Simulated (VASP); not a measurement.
# ZnSe: band edges against strain on one scale

ZnSe, interface, 32 atoms in the cell. PBE, strained superlattice; PAW potentials Se, Zn (PBE set).

Units of each material: 4; Strain of each half: 0.01.

## Input

INCAR.step1:
```
SYSTEM = ZnSe
  PREC = Accurate
  ENCUT = 420
  EDIFF = 1E-7
  ISMEAR = 0
  SIGMA = 0.05
  ALGO = Normal
  LREAL = .False.
  LASPH = .True.
  NELM = 100
  LWAVE = .False.
  LCHARG = .False.
  IBRION = 2
  NSW = 30
  ISIF = 3
  EDIFFG = -0.005
  KPAR = 4
```

INCAR.step2, as INCAR.step1 but for:
```
- ENCUT = 420
- EDIFF = 1E-7
- IBRION = 2
- NSW = 30
- ISIF = 3
- EDIFFG = -0.005
+ ENCUT = 350
+ EDIFF = 1E-6
+ LVHAR = .True.
```

INCAR.step4, as INCAR.step2 but for:
```
+ NCORE = 1
```

KPOINTS.step1:
```
k-points
0
Gamma
  7 7 7
```

KPOINTS.step2:
```
k-points
0
Gamma
  4 6 6
```

KPOINTS.step4:
```
k-points
0
Gamma
  4 6 1
```

POSCAR.step1:
```
ZnSe
1.0
    0.0000000000      2.8338000000      2.8338000000
    2.8338000000      0.0000000000      2.8338000000
    2.8338000000      2.8338000000      0.0000000000
Se Zn
1 1
Direct
    0.2500000000      0.2500000000      0.2500000000
    0.0000000000      0.0000000000      0.0000000000
```

POSCAR.step2:
```
ZnSe
1.0
    5.7327898405      0.0000000000      0.0000000000
    0.0000000000      4.0536945713      0.0000000000
    0.0000000000      0.0000000000      4.0131576256
Se Zn
2 2
Direct
    0.7500000000      0.5000000000      0.0000000000
    0.2500000000      0.0000000000      0.5000000000
    0.0000000000      0.0000000000      0.0000000000
    0.5000000000      0.5000000000      0.5000000000
```

POSCAR.step3:
```
ZnSe
1.0
    5.7327898405      0.0000000000      0.0000000000
    0.0000000000      4.0536945713      0.0000000000
    0.0000000000      0.0000000000      4.0942315170
Se Zn
2 2
Direct
    0.7500000000      0.5000000000      0.0000000000
    0.2500000000      0.0000000000      0.5000000000
    0.0000000000      0.0000000000      0.0000000000
    0.5000000000      0.5000000000      0.5000000000
```

POSCAR.step4:
```
ZnSe
1.0
    5.7327898405      0.0000000000      0.0000000000
    0.0000000000      4.0536945713      0.0000000000
    0.0000000000      0.0000000000     32.4295565704
Se Zn
16 16
Direct
    0.7500000000      0.5000000000      0.0000000000
    0.2500000000      0.0000000000      0.0618750000
    0.7500000000      0.5000000000      0.1237500000
    0.2500000000      0.0000000000      0.1856250000
    0.7500000000      0.5000000000      0.2475000000
    0.2500000000      0.0000000000      0.3093750000
    0.7500000000      0.5000000000      0.3712500000
    0.2500000000      0.0000000000      0.4331250000
    0.7500000000      0.5000000000      0.4950000000
    0.2500000000      0.0000000000      0.5581250000
    0.7500000000      0.5000000000      0.6212500000
    0.2500000000      0.0000000000      0.6843750000
    0.7500000000      0.5000000000      0.7475000000
    0.2500000000      0.0000000000      0.8106250000
    0.7500000000      0.5000000000      0.8737500000
    0.2500000000      0.0000000000      0.9368750000
    0.0000000000      0.0000000000      0.0000000000
    0.5000000000      0.5000000000      0.0618750000
    0.0000000000      0.0000000000      0.1237500000
    0.5000000000      0.5000000000      0.1856250000
    0.0000000000      0.0000000000      0.2475000000
    0.5000000000      0.5000000000      0.3093750000
    0.0000000000      0.0000000000      0.3712500000
    0.5000000000      0.5000000000      0.4331250000
    0.0000000000      0.0000000000      0.4950000000
    0.5000000000      0.5000000000      0.5581250000
    0.0000000000      0.0000000000      0.6212500000
    0.5000000000      0.5000000000      0.6843750000
    0.0000000000      0.0000000000      0.7475000000
    0.5000000000      0.5000000000      0.8106250000
    0.0000000000      0.0000000000      0.8737500000
    0.5000000000      0.5000000000      0.9368750000
```

Commands (each step's output is kept before the next begins):
```
cat potpaw_PBE.64/Se/POTCAR potpaw_PBE.64/Zn/POTCAR > POTCAR
cp INCAR.step1 INCAR
cp KPOINTS.step1 KPOINTS
cp POSCAR.step1 POSCAR
mpirun -np 4 vasp_std > vasp.out
rm WAVECAR CHG
cp INCAR.step2 INCAR
cp KPOINTS.step2 KPOINTS
cp POSCAR.step2 POSCAR
mpirun -np 4 vasp_std > vasp.out
rm WAVECAR CHG
cp POSCAR.step3 POSCAR
mpirun -np 4 vasp_std > vasp.out
rm WAVECAR CHG
cp INCAR.step4 INCAR
cp KPOINTS.step4 KPOINTS
cp POSCAR.step4 POSCAR
mpirun -np 4 vasp_std > vasp.out
```

## Result

- Valence top per relative strain along the stack (eV): -0.29
- Conduction bottom per relative strain (eV): -3.53
- Valence top by core potentials (eV): -0.28

Limits: the edges are the highest filled and the lowest empty level on the mesh run, without spin-orbit coupling; the atoms keep their relative places in the strained layers; where strain splits an edge, another branch can lead in the pressed half than in the stretched one.

VASP 6.6.1 took 331 s on 4 cores (Intel Xeon 6975P-C (Granite Rapids)), a shared host.
